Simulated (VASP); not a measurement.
# Al15TlN16 (a cell with a defect) in VASP: a series of runs

The runs below take Al15TlN16 (a cell with a defect) through single point, with LDA, HSE06.

Everything below comes from runs of VASP 6.6.1. Logs are shortened: lines on timing, memory, paths and dates and some standing lists are left out, and cuts for length are marked.

**1. The cell of the first run**

The cell holds a defect, 32 atoms: a = 7.566 Å, b = 7.566 Å, c = 7.566 Å, α = 109.47°, β = 109.47°, γ = 109.47°.

**2. Single point, LDA**

Input file INCAR:

```
PREC = Accurate
ENCUT = 520
EDIFF = 1E-6
ISMEAR = 0
SIGMA = 0.01
LREAL = Auto
LASPH = True
NELM = 60
ALGO = Normal
ISIF = 2
LWAVE = False
LCHARG = False
GGA = CA
NBANDS = 91
LUSENCCL = False
```

Input file KPOINTS:

```
Automatic mesh
0
Gamma
  2 2 2
```

Input file POSCAR:

```
Al15TlN16
1.0
   -4.3679871192      4.3679871192     -4.3679871192
    4.3679871192      4.3679871192      4.3679871192
    4.3679871192     -4.3679871192     -4.3679871192
Tl Al N
1 15 16
Direct
    0.0000000000      0.0000000000      0.0000000000
    0.2538449142      0.5074596086      0.2538449142
    0.5000000000      0.0000000000      0.5000000000
    0.7463853056      0.4925403914      0.7463853056
    0.7461550858      0.2536146944      0.0000000000
    0.0000000000      0.7461550858      0.2536146944
    0.2538449142      0.2538449142      0.5074596086
    0.4925403914      0.7463853056      0.7463853056
    0.5000000000      0.5000000000      0.0000000000
    0.7461550858      0.0000000000      0.2536146944
    0.0000000000      0.5000000000      0.5000000000
    0.2536146944      0.0000000000      0.7461550858
    0.2536146944      0.7461550858      0.0000000000
    0.5074596086      0.2538449142      0.2538449142
    0.7463853056      0.7463853056      0.4925403914
    0.0000000000      0.2536146944      0.7461550858
    0.0000000000      0.7163368526      0.0000000000
    0.2836631474      0.2836631474      0.2836631474
    0.5028652231      0.7542862074      0.5028652231
    0.7485790157      0.2457137926      0.7485790157
    0.7163368526      0.0000000000      0.0000000000
    0.0000000000      0.4971347769      0.2514209843
    0.2514209843      0.0000000000      0.4971347769
    0.5028652231      0.5028652231      0.7542862074
    0.4971347769      0.2514209843      0.0000000000
    0.7485790157      0.7485790157      0.2457137926
    0.0000000000      0.2514209843      0.4971347769
    0.2457137926      0.7485790157      0.7485790157
    0.2514209843      0.4971347769      0.0000000000
    0.4971347769      0.0000000000      0.2514209843
    0.7542862074      0.5028652231      0.5028652231
    0.0000000000      0.0000000000      0.7163368526
```

Potentials or basis: VASP PAW LDA potentials, release 64 (Tl_d, Al, N).

Run with:

```
$ cat potpaw_LDA.64/Tl_d/POTCAR potpaw_LDA.64/Al/POTCAR potpaw_LDA.64/N/POTCAR > POTCAR
$ mpirun -np 1 vasp_std > vasp.out
```

OUTCAR:

```text
PREC = Accurate
   ENCUT = 520
   EDIFF = 1E-6
   ISMEAR = 0
   LREAL = Auto
   LASPH = True
   NELM = 60
   ISIF = 2
   GGA = CA

 ion  position               nearest neighbor table
   1  0.000  0.000  0.000-  17 2.15  18 2.15  21 2.15  32 2.15   6 3.13  10 3.13  12 3.13  13 3.13
                            16 3.13  14 3.13   2 3.13   7 3.13   5 3.13  15 3.13   4 3.13   8 3.13
   2  0.254  0.507  0.254-  18 1.86  19 1.88  22 1.89  29 1.89   3 3.04  15 3.04   8 3.04   6 3.04
                            13 3.04   9 3.09  11 3.09  14 3.13   7 3.13   1 3.13   5 3.14  16 3.14
   3  0.500  0.000  0.500-  19 1.87  23 1.87  30 1.87  20 1.87   2 3.04   4 3.04  10 3.04  12 3.04
                            15 3.09  16 3.09   8 3.09   5 3.09   7 3.09  14 3.09  13 3.09   6 3.09
   4  0.746  0.493  0.746-  17 1.86  20 1.88  24 1.89  31 1.89   3 3.04  14 3.04  16 3.04   7 3.04
                             5 3.04   9 3.09  11 3.09   6 3.13  13 3.13   1 3.13  15 3.14   8 3.14
   5  0.746  0.254  0.000-  21 1.86  25 1.88  22 1.89  20 1.89   9 3.04  12 3.04   6 3.04  14 3.04
                             4 3.04  11 3.09   3 3.09  10 3.13   8 3.13   1 3.13   2 3.14  16 3.14
   6  0.000  0.746  0.254-  17 1.86  22 1.88  23 1.89  26 1.89  11 3.04   2 3.04  12 3.04   5 3.04
                            15 3.04   3 3.09   9 3.09   4 3.13  13 3.13   1 3.13   7 3.14  10 3.14
   7  0.254  0.254  0.507-  18 1.86  24 1.88  23 1.89  27 1.89   9 3.04   4 3.04  12 3.04  16 3.04
                             8 3.04   3 3.09  11 3.09  14 3.13   2 3.13   1 3.13   6 3.14  10 3.14
   8  0.493  0.746  0.746-  21 1.86  28 1.88  24 1.89  19 1.89  11 3.04   2 3.04  12 3.04   7 3.04
                            13 3.04   9 3.09   3 3.09  10 3.13   5 3.13   1 3.13   4 3.14  15 3.14
   9  0.500  0.500  0.000-  24 1.87  25 1.87  26 1.87  29 1.87   5 3.04   7 3.04  13 3.04  15 3.04
[... 17 lines left out ...]
  19  0.503  0.754  0.503-   3 1.87   2 1.88   8 1.89  15 1.89
  20  0.749  0.246  0.749-   3 1.87   4 1.88   5 1.89  16 1.89
  21  0.716  0.000  0.000-   5 1.86   8 1.86  10 1.86   1 2.15
  22  0.000  0.497  0.251-  11 1.87   6 1.88   2 1.89   5 1.89
[... 8 lines left out ...]
  31  0.754  0.503  0.503-  11 1.87  14 1.88   4 1.89  15 1.89
  32  0.000  0.000  0.716-  12 1.86  15 1.86  16 1.86   1 2.15

  LATTYP: Found a body centered cubic cell.
 ALAT       =     8.7359742384

  Lattice vectors:

 A1 = (  -4.3679871192,   4.3679871192,  -4.3679871192)
 A2 = (   4.3679871192,   4.3679871192,   4.3679871192)
 A3 = (   4.3679871192,  -4.3679871192,  -4.3679871192)

Analysis of symmetry for initial positions (statically):
=====================================================================
 Subroutine PRICEL returns:
 Original cell was already a primitive cell.

 Routine SETGRP: Setting up the symmetry group for a
 body centered cubic supercell.

 Subroutine GETGRP returns: Found 24 space group operations
 (whereof 24 operations were pure point group operations)
 out of a pool of 48 trial point group operations.

The static configuration has the point symmetry T_d .

Analysis of symmetry for dynamics (positions and initial velocities):
=====================================================================
 Subroutine PRICEL returns:
 Original cell was already a primitive cell.

 Routine SETGRP: Setting up the symmetry group for a
 body centered cubic supercell.

 Subroutine GETGRP returns: Found 24 space group operations
 (whereof 24 operations were pure point group operations)
 out of a pool of 48 trial point group operations.

The dynamic configuration has the point symmetry T_d .

 Subroutine INISYM returns: Found 24 space group operations
 (whereof 24 operations are pure point group operations),
 and found     1 'primitive' translations

----------------------------------------------------------------------------------------

                                     Primitive cell

  volume of cell :     333.3527

  direct lattice vectors                    reciprocal lattice vectors
    -4.367987119  4.367987119 -4.367987119     0.000000000  0.114469202 -0.114469202
     4.367987119  4.367987119  4.367987119     0.114469202  0.114469202  0.000000000
     4.367987119 -4.367987119 -4.367987119     0.114469202  0.000000000 -0.114469202

  length of vectors
     7.565575617  7.565575617  7.565575617     0.161883898  0.161883898  0.161883898

  position of ions in fractional coordinates (direct lattice)
     0.000000000  0.000000000  0.000000000
     0.253844914  0.507459609  0.253844914
     0.500000000  0.000000000  0.500000000
     0.746385306  0.492540391  0.746385306
     0.746155086  0.253614694  0.000000000
     0.000000000  0.746155086  0.253614694
[... 24 lines left out ...]
     0.754286207  0.502865223  0.502865223
     0.000000000  0.000000000  0.716336853

  ion indices of the primitive-cell ions
   primitive index   ion index
                 1           1
                 2           2
                 3           3
                 4           4
                 5           5
                 6           6
[... 24 lines left out ...]
                31          31
                32          32

----------------------------------------------------------------------------------------

 KPOINTS: Automatic mesh

Automatic generation of k-mesh.
 Grid dimensions read from file:
 generate k-points for:    2    2    2

 Generating k-lattice:

  Cartesian coordinates                     Fractional coordinates (reciprocal lattice)
     0.000000000  0.057234601 -0.057234601     0.500000000  0.000000000  0.000000000
     0.057234601  0.057234601  0.000000000     0.000000000  0.500000000  0.000000000
     0.057234601  0.000000000 -0.057234601     0.000000000  0.000000000  0.500000000

  Length of vectors
     0.080941949  0.080941949  0.080941949

  Shift w.r.t. Gamma in fractional coordinates (k-lattice)
     0.000000000  0.000000000  0.000000000

 Subroutine IBZKPT returns following result:
 ===========================================

 Found      3 irreducible k-points:

 Following reciprocal coordinates:
            Coordinates               Weight
  0.000000  0.000000  0.000000      1.000000
  0.500000  0.000000  0.000000      6.000000
  0.500000  0.500000  0.500000      1.000000
   k-points           NKPTS =      3   k-points in BZ     NKDIM =      3   number of bands    NBANDS=     91
   number of dos      NEDOS =    301   number of ions     NIONS =     32
   total plane-waves  NPLWV = 175616
   dimension x,y,z NGX =    56 NGY =   56 NGZ =   56
   dimension x,y,z NGXF=   112 NGYF=  112 NGZF=  112
   ions per type =               1  15  16
   NGX,Y,Z   is equivalent  to a cutoff of  12.31, 12.31, 12.31 a.u.
   NGXF,Y,Z  is equivalent  to a cutoff of  24.61, 24.61, 24.61 a.u.
 SYSTEM =  unknown system
   PREC   = accura    normal or accurate (medium, high low for compatibility)
   ISTART =      0    job   : 0-new  1-cont  2-samecut
   ICHARG =      2    charge: 1-file 2-atom 10-const
   ISPIN  =      1    spin polarized calculation?
   LNONCOLLINEAR =      F non collinear calculations
   LSORBIT =      F    spin-orbit coupling
   LASPH  =      T    aspherical Exc in radial PAW
   ENCUT  =  520.0 eV  38.22 Ry    6.18 a.u.  14.07 14.07 14.07*2*pi/ulx,y,z
   NELM   =     60;   NELMIN=  2; NELMDL= -5     # of ELM steps
   EDIFF  = 0.1E-05   stopping-criterion for ELM
   LREAL  =      T    real-space projection
   EDIFFG = 0.1E-04   stopping-criterion for IOM
   NSW    =      0    number of steps for IOM
   IBRION =     -1    ionic relax: 0-MD 1-quasi-New 2-CG
   NFREE  =      0    steps in history (QN), initial steepest desc. (CG)
   ISIF   =      2    stress and relaxation
   ISYM   =      2    0-nonsym 1-usesym 2-fastsym
   POTIM  = 0.5000    time-step for ionic-motion
   TEBEG  =    0.0;   TEEND  =   0.0 temperature during run
   PSTRESS=    0.0 pullay stress
   NELECT =     138.0000    total number of electrons
   NUPDOWN=      -1.0000    fix difference up-down
   EMIN   =  10.00;   EMAX   =-10.00  energy-range for DOS
   EFERMI =   0.00;   METHOD = LEGACY
   ISMEAR =     0;   SIGMA  =   0.01  broadening in eV -4-tet -1-fermi 0-gaus
   EFERMI_NEDOS =   21; number of points for ismear=-14 and -15
   IALGO  =     38    algorithm
   IMIX   =      4    mixing-type and parameters
     AMIX     =   0.40;   BMIX     =  1.00
     AMIX_MAG =   1.60;   BMIX_MAG =  1.00
  volume/ion in A,a.u.               =      10.42        70.30
  Fermi-wavevector in a.u.,A,eV,Ry     =   1.220112  2.305678 20.254644  1.488674
  Thomas-Fermi vector in A             =   2.355341
   LORBIT       =      0    0 simple, 1 ext, 2 COOP (PROOUT), +10 PAW based schemes
   GGA     = CA    functional components
   LHFCALC =     F    Hartree Fock is set to
   AEXX    =    0.0000 exact exchange contribution
   IVDW    =     0    specifies the selected vdW correction
   LEPSILON=     F    determine dielectric tensor
   LRPA    =     F    only Hartree local field effects (RPA)
 non-spin polarized calculation
 Gauss-broadening in eV      SIGMA  =   0.01
  energy-cutoff  :      520.00
  volume of cell :      333.35
 maximum number of plane-waves:      8992
   NGX = 29   NGY = 29   NGZ = 29

 number of electron     137.9999988 magnetization

 Free energy of the ion-electron system (eV)
  ---------------------------------------------------
  ext. energy  EPLUGINS =         0.00000000
  ---------------------------------------------------
  free energy    TOTEN  =      -255.33565723 eV

  energy without entropy =     -255.33565723  energy(sigma->0) =     -255.33565723

 E-fermi :   6.2923     XC(G=0): -11.4318

 val. band max:        6.1933653026   @ k =   0.5000   0.0000   0.0000
 cond. band min:       9.4402878147   @ k =   0.0000   0.0000   0.0000
 fundamental gap:      3.2469225121
 Fermi energy:         6.2922634553

 k-point     1 :       0.0000    0.0000    0.0000
  band No.  band energies     occupation
      1      -8.9484      2.00000
      2      -7.3624      2.00000
      3      -7.3624      2.00000
      4      -7.3624      2.00000
      5      -6.9351      2.00000
      6      -6.9351      2.00000
[... 241 lines left out ...]
     80      12.1291      0.00000
     81      12.1291      0.00000
 [bands above 81 left out]

------------------------ aborting loop because EDIFF is reached ----------------------------------------

  FORCE on cell =-STRESS in cart. coord.  units (eV):
  Direction    XX          YY          ZZ          XY          YZ          ZX
  --------------------------------------------------------------------------------------
  -------------------------------------------------------------------------------------
  Total        6.9818099      6.9818099      6.9818099      0.0000000      0.0000000      0.0000000
  in kB       33.5563384     33.5563384     33.5563384      0.0000000      0.0000000      0.0000000
  external PRESSURE =      33.5563384 kB  Pullay stress =       0.0000000 kB

 VOLUME and BASIS-vectors are now :
 -----------------------------------------------------------------------------
  energy-cutoff  :      520.00
  volume of cell :      333.35
      direct lattice vectors                 reciprocal lattice vectors
    -4.367987119  4.367987119 -4.367987119     0.000000000  0.114469202 -0.114469202
     4.367987119  4.367987119  4.367987119     0.114469202  0.114469202  0.000000000
     4.367987119 -4.367987119 -4.367987119     0.114469202  0.000000000 -0.114469202

 POSITION                                       TOTAL-FORCE (eV/Angst)
 -----------------------------------------------------------------------------------
      0.00000      0.00000      0.00000        -0.000000     -0.000000      0.000000
      2.21658      2.21658     -0.00101        -0.000567     -0.000567      0.011385
      0.00000      0.00000     -4.36799        -0.000000     -0.000000      0.000000
      2.15141      2.15141     -4.36899         0.000567      0.000567      0.011385
     -2.15141      4.36698     -2.15141        -0.000567      0.011385     -0.000567
      4.36698      2.15141      2.15141         0.011385      0.000567      0.000567
[... 24 lines left out ...]
      1.09831      3.29471     -3.29471         0.007269      0.002237     -0.002237
      3.12895     -3.12895     -3.12895        -0.000518      0.000518      0.000518
 -----------------------------------------------------------------------------------
    total drift:                                0.000006      0.000005     -0.000006

  FREE ENERGIE OF THE ION-ELECTRON SYSTEM (eV)
  ---------------------------------------------------
  free  energy   TOTEN  =      -255.3356572299 eV

  energy  without entropy=     -255.3356572299  energy(sigma->0) =     -255.33565723
```

Wall time 19 s (1 × NVIDIA H100 80GB with 1 thread of AMD EPYC 7R13 (Zen 3), shared host); peak memory 1.4 GiB.

What came out:

```
Free energy            : -255.3357 eV
Pressure               : 3.4 GPa
Largest force          : 0.011 eV/Å
Band gap on the k mesh : 3.25 eV
```

Forces in eV/Å, atoms in the order of the input:
```
Tl   0.000  0.000  0.000
Al  -0.001 -0.001  0.011
Al   0.000  0.000  0.000
Al   0.001  0.001  0.011
Al  -0.001  0.011 -0.001
Al   0.011  0.001  0.001
Al  -0.001 -0.011  0.001
Al  -0.011  0.001 -0.001
Al   0.000  0.000  0.000
Al  -0.001  0.001 -0.011
Al   0.000  0.000  0.000
Al   0.001 -0.001 -0.011
Al   0.001  0.011  0.001
Al  -0.011 -0.001  0.001
Al   0.001 -0.011 -0.001
Al   0.011 -0.001 -0.001
N   -0.001 -0.001 -0.001
N    0.001  0.001 -0.001
N    0.002  0.002 -0.007
N   -0.002 -0.002 -0.007
N    0.001 -0.001  0.001
N   -0.007 -0.002 -0.002
N   -0.002  0.002  0.007
N    0.002  0.007 -0.002
N    0.002 -0.007  0.002
N   -0.002  0.007  0.002
N   -0.007  0.002  0.002
N    0.007 -0.002  0.002
N   -0.002 -0.007 -0.002
N    0.002 -0.002  0.007
N    0.007  0.002 -0.002
N   -0.001  0.001  0.001
```

Caveat: the k points lie up to 0.51 Å⁻¹ apart; spin-orbit coupling is left out, which moves the levels of the heavy elements.

**3. Single point, HSE06**

POSCAR is that of step 2.

Input file INCAR.step1:

```
SYSTEM = Al15TlN16
PREC = Accurate
ENCUT = 520
EDIFF = 1E-5
ISMEAR = 0
SIGMA = 0.01
LREAL = Auto
LASPH = .True.
NELM = 80
ALGO = Normal
ISIF = 2
LWAVE = .True.
LCHARG = .False.
NBANDS = 91
GGA = PE
LUSENCCL = .False.
```

Input file INCAR.step2:

```
SYSTEM = Al15TlN16
PREC = Accurate
ENCUT = 520
EDIFF = 1E-6
ISMEAR = 0
SIGMA = 0.01
LREAL = Auto
LASPH = .True.
NELM = 80
ALGO = Normal
ISIF = 2
LWAVE = .False.
LCHARG = .False.
GGA = PE
LHFCALC = .True.
HFSCREEN = 0.2079
PRECFOCK = Fast
NBANDS = 91
ISTART = 1
LUSENCCL = .False.
```

Input file KPOINTS:

```
Automatic mesh
0
Gamma
  2 2 2
  0 0 0
```

Potentials or basis: VASP PAW PBE potentials, release 64 (Tl_d, Al, N).

Run with:

```
$ cat potpaw_PBE.64/Tl_d/POTCAR potpaw_PBE.64/Al/POTCAR potpaw_PBE.64/N/POTCAR > POTCAR
$ cp INCAR.step1 INCAR
$ mpirun -np 1 vasp_std > vasp.out
$ cp INCAR.step2 INCAR
$ mpirun -np 1 vasp_std > vasp.out
```

It took 10 min on 1 × NVIDIA H100 80GB with 1 thread of AMD EPYC 7R13 (Zen 3), shared host; peak memory 1.4 GiB.

It converged, with:

| Property | Result |
| --- | --- |
| Free energy | -270.7982 eV |
| Pressure | 6.3 GPa |
| Largest force | 0.064 eV/Å |
| Band gap on the k mesh | 4.50 eV |

Forces in eV/Å, atoms in the order of the input:
```
Tl   0.000  0.000  0.000
Al   0.003  0.003 -0.015
Al   0.000  0.000  0.000
Al  -0.003 -0.003 -0.015
Al   0.003 -0.015  0.003
Al  -0.015 -0.003 -0.003
Al   0.003  0.015 -0.003
Al   0.015 -0.003  0.003
Al   0.000  0.000  0.000
Al   0.003 -0.003  0.015
Al   0.000  0.000  0.000
Al  -0.003  0.003  0.015
Al  -0.003 -0.015 -0.003
Al   0.015  0.003 -0.003
Al  -0.003  0.015  0.003
Al  -0.015  0.003  0.003
N    0.037  0.037  0.037
N   -0.037 -0.037  0.037
N    0.016  0.016 -0.002
N   -0.016 -0.016 -0.002
N   -0.037  0.037 -0.037
N   -0.002 -0.016 -0.016
N   -0.016  0.016  0.002
N    0.016  0.002 -0.016
N    0.016 -0.002  0.016
N   -0.016  0.002  0.016
N   -0.002  0.016  0.016
N    0.002 -0.016  0.016
N   -0.016 -0.002 -0.016
N    0.016 -0.016  0.002
N    0.002  0.016 -0.016
N    0.037 -0.037 -0.037
```

Levels at points of the mesh, in eV from the valence-band top:
| k point | band 66 | band 67 | band 68 | band 69 | band 70 | band 71 | band 72 | band 73 |
| --- | --- | --- | --- | --- | --- | --- | --- | --- |
| (0.00, 0.00, 0.00) | -0.57 | 0.00 | 0.00 | 0.00 | 4.50 | 4.50 | 4.50 | 4.63 |
| (0.50, 0.00, 0.00) | -0.51 | -0.37 | -0.32 | -0.01 | 5.49 | 6.23 | 6.42 | 6.49 |
| (0.50, 0.50, 0.50) | -0.85 | -0.19 | -0.19 | -0.19 | 5.39 | 7.02 | 7.02 | 7.02 |

Caveat: the k points lie up to 0.51 Å⁻¹ apart; the PAW data sets were made with another functional, which shifts forces and pressure a little; spin-orbit coupling is left out, which moves the levels of the heavy elements.
